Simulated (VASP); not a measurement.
YAu2: relaxation of cell and atoms with PBE

YAu2:

```
CELL_PARAMETERS angstrom
4.24998 0.00000 0.00000
0.00000 4.24998 0.00000
0.00000 0.00000 4.21099
ATOMIC_POSITIONS crystal
Y 0.00000 0.00000 0.00000
Au 0.00000 0.50000 0.50000
Au 0.50000 0.00000 0.50000
```

The cell was built by a generator and needn't be a form met in nature.

```json
{
  "Program": "VASP 6.6.1",
  "Task": "relaxation of cell and atoms",
  "Functional": "PBE",
  "Potentials or basis": "VASP PAW PBE potentials, release 64 (Y_sv, Au)",
  "Cutoff": "600 eV",
  "k mesh": "6 × 6 × 6",
  "Occupations": "fermi-dirac, width 0.05 eV",
  "Spin": "no spin polarisation",
  "Further INCAR settings": "ALGO = Fast; EDIFF = 1e-06; IBRION = 2; EDIFFG = -0.01; NSW = 40; ISIF = 3"
}
```

The relaxed volume is 25.33 Å³/atom, the relaxed cell is a = 4.250 Å, b = 4.250 Å, c = 4.207 Å, α = 90.00°, β = 90.00°, γ = 90.00° and the space group after relaxing (to 0.05 Å) is P4/mmm (No. 123). The energy gained by relaxing is 0.0 meV/atom. The ionic steps are 2, the pressure after relaxing is 0.0 GPa and the band gap on the k mesh is none (metal or under the smearing width).

Final structure:
```
CELL_PARAMETERS angstrom
4.25022 0.00000 0.00000
0.00000 4.25022 0.00000
0.00000 0.00000 4.20733
ATOMIC_POSITIONS crystal
Y 0.00000 0.00000 0.00000
Au 0.00000 0.50000 0.50000
Au 0.50000 0.00000 0.50000
```

Levels at points of the mesh, in eV from the Fermi level:
```csv
k point,band 14,band 15,band 16,band 17,band 18,band 19
"(0.00, 0.00, 0.00)",-3.07,-2.22,0.55,2.02,2.53,2.53
"(0.50, 0.00, 0.00)",-3.97,-3.96,-3.36,1.00,1.57,1.87
"(0.50, 0.50, 0.00)",-3.32,-2.51,-1.59,-0.45,-0.45,0.72
"(0.00, 0.00, 0.50)",-3.04,-2.77,-2.22,-0.36,0.02,0.02
"(0.50, 0.00, 0.50)",-4.01,-3.95,-2.74,-1.12,0.85,1.46
"(0.50, 0.50, 0.50)",-3.37,-0.69,-0.69,-0.06,0.80,1.41
```

Run time: 52 s on 1 thread of Intel(R) Xeon(R) 6975P-C (Granite Rapids), with other jobs on the host, peak memory 0.28 GiB.

The run has no spin-orbit coupling, so splittings on Au are missing.
